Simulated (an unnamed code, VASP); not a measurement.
## One calculation of MgO2, two programs

```
Mg O
1.0
     1.58307    0.91399    3.44676
    -1.58307    0.91399    3.44676
     0.00000   -1.82797    3.44676
Mg O
1 2
Direct
  0.00000 0.00000 0.00000
  0.57121 0.57121 0.57121
  0.42879 0.42879 0.42879
```

Change from the starting cell: volume scaled by 0.96.

Alike in both runs: task single point; functional PBEsol; k mesh 10 × 10 × 10; occupations fermi-dirac, width 0.05 eV; no spin polarisation.

|  | VASP | unnamed code |
| --- | --- | --- |
| version | VASP 6.6.1 | unnamed code |
| potentials or method | VASP PAW PBE potentials, release 64 (Mg, O) | unnamed-code PAW |
| plane-wave cutoff (eV) | 520 | 420 |
| valence electrons in the cell | 14 | 22 |

```csv
,VASP,unnamed code,unnamed code less VASP
gap on the k mesh at the Fermi level (eV),2.46,2.48,+0.028
least direct gap on the mesh (eV),2.46,2.48,+0.028
pressure (GPa),0.4,0.5,+0.11
largest component of the traceless stress (GPa),1.23,0.04,-1.192
rms of the force components (eV/Å),0.042,0.053,+0.0113
```

Atom by atom the forces differ by 0.095 eV/Å (rms over components). The two sets of potentials don't hold the same shells in valence.

Caveats: the PAW data sets were made with another functional, which shifts forces and pressure a little (VASP); the pressure holds a Pulay correction of +0.9 GPa for the finite cutoff (unnamed code); the PAW data sets come from PBE, with cores solved anew for the run's functional, which leaves a small shift of forces and pressure (unnamed code). A k mesh can miss the band edges.

Time and hardware:

- unnamed code: 1.9 s of wall time on 1 thread of an Intel Xeon at 2.3 GHz, started by `dft run input.yaml --threads 1 --pin off --max-ram 3584MiB --backend cpu --events-out ev --progress --plain --runs-dir out`.

Each time is that of a single run on a host shared with other jobs, which can slow it. A time includes anything else that the run computed. The unnamed code was a development build. These times show the scale of the cost.
